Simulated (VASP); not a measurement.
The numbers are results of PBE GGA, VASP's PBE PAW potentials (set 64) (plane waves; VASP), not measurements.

Input for VASP

### KPOINTS
```
Automatic mesh
0
Gamma
5 5 3
0 0 0
```

POSCAR:
```
TiAl
1
    2.7761780000     0.0000000000     0.0000000000
    0.0000000000     2.7761780000     0.0000000000
    0.0000000000     0.0000000000     4.0164030000
Ti Al
1 1
Direct
  0.5000000000   0.5000000000   0.5000000000
  0.0000000000   0.0000000000   0.0000000000
```

**INCAR**
```
ENCUT=300
LMAXMIX=4   ! l cut-off of mixed one-centre charges
SIGMA=0.1   ! width (eV)
GGA=PE   ! PBE
ALGO=Normal
NELM=100
LWAVE=.FALSE.
LASPH=.TRUE.
ISMEAR=-1
LREAL=.FALSE.   ! projection in real space or not
LCHARG=.FALSE.
ISIF=2   ! forces and stress, cell fixed
SYSTEM=TiAl
PREC=Accurate
EDIFF=1E-6
```

POTCAR, in this order: Ti_sv Al (PBE.64 set). Program: vasp_std.

What VASP printed:

File OSZICAR:
```
       N       E                     dE             d eps       ncg     rms          rms(c)
DAV:   1     0.760825604642E+02    0.76083E+02   -0.58419E+03   264   0.950E+02
DAV:   2    -0.423691288079E+01   -0.80319E+02   -0.78353E+02   285   0.287E+02
DAV:   3    -0.135239379518E+02   -0.92870E+01   -0.90467E+01   497   0.778E+01
DAV:   4    -0.138189904657E+02   -0.29505E+00   -0.29447E+00   302   0.146E+01
DAV:   5    -0.138287357941E+02   -0.97453E-02   -0.97331E-02   394   0.224E+00    0.100E+01
DAV:   6    -0.124669076166E+02    0.13618E+01   -0.11899E+01   324   0.372E+01    0.338E+00
DAV:   7    -0.123241185973E+02    0.14279E+00   -0.97439E-01   293   0.104E+01    0.196E+00
DAV:   8    -0.123129027906E+02    0.11216E-01   -0.10870E-01   282   0.376E+00    0.437E-01
DAV:   9    -0.123119215242E+02    0.98127E-03   -0.18887E-02   329   0.186E+00    0.178E-01
DAV:  10    -0.123118510864E+02    0.70438E-04   -0.90768E-04   305   0.326E-01    0.601E-02
DAV:  11    -0.123118389508E+02    0.12136E-04   -0.35485E-04   352   0.214E-01    0.341E-02
DAV:  12    -0.123118310511E+02    0.78996E-05   -0.35804E-05   316   0.659E-02    0.583E-03
DAV:  13    -0.123118309817E+02    0.69474E-07   -0.18185E-06   264   0.127E-02
   1 F= -.12311831E+02 E0= -.12283396E+02  d E =-.568703E-01
```

OUTCAR:
```
------------------------ aborting loop because EDIFF is reached ----------------------------------------
  FORCE on cell =-STRESS in cart. coord.  units (eV):
  Direction    XX          YY          ZZ          XY          YZ          ZX
  --------------------------------------------------------------------------------------
  Total        1.2440574      1.2440574      1.2341347      0.0000000      0.0000000      0.0000000
  in kB       64.3900989     64.3900989     63.8765175      0.0000000      0.0000000      0.0000000
  external PRESSURE =      64.2189051 kB  Pullay stress =       0.0000000 kB
  volume of cell :       30.96
      direct lattice vectors                 reciprocal lattice vectors
     2.776178000  0.000000000  0.000000000     0.360207451  0.000000000  0.000000000
     0.000000000  2.776178000  0.000000000     0.000000000  0.360207451  0.000000000
     0.000000000  0.000000000  4.016403000     0.000000000  0.000000000  0.248978999
 POSITION                                       TOTAL-FORCE (eV/Angst)
 -----------------------------------------------------------------------------------
      1.38809      1.38809      2.00820         0.000000      0.000000      0.000000
      0.00000      0.00000      0.00000         0.000000      0.000000      0.000000
 -----------------------------------------------------------------------------------
    total drift:                                0.000000      0.000000      0.000000
  FREE ENERGIE OF THE ION-ELECTRON SYSTEM (eV)
  ---------------------------------------------------
  free  energy   TOTEN  =       -12.3118309817 eV

  energy  without entropy=      -12.2549607259  energy(sigma->0) =      -12.28339585
```
(Selected blocks of OUTCAR.)

At this cut-off the stress carries a Pulay error, which pulls relaxed volumes low.

The structure comes from a computed database's TiAl entry; how it stands against other phases isn't given here. The cell was scaled from that entry's and not relaxed; it is compressed, as the positive pressure shows, so this is not TiAl's equilibrium volume. The k-mesh is coarse (spacing up to 0.52 per Å, 2π included), so the numbers may not be converged in it. The run is one of a series of settings (KPOINTS 5×5×3 Γ-centred mesh against the base run), some of them coarse on purpose. The electron count is odd and the run is not spin-polarised, which forces a metal.
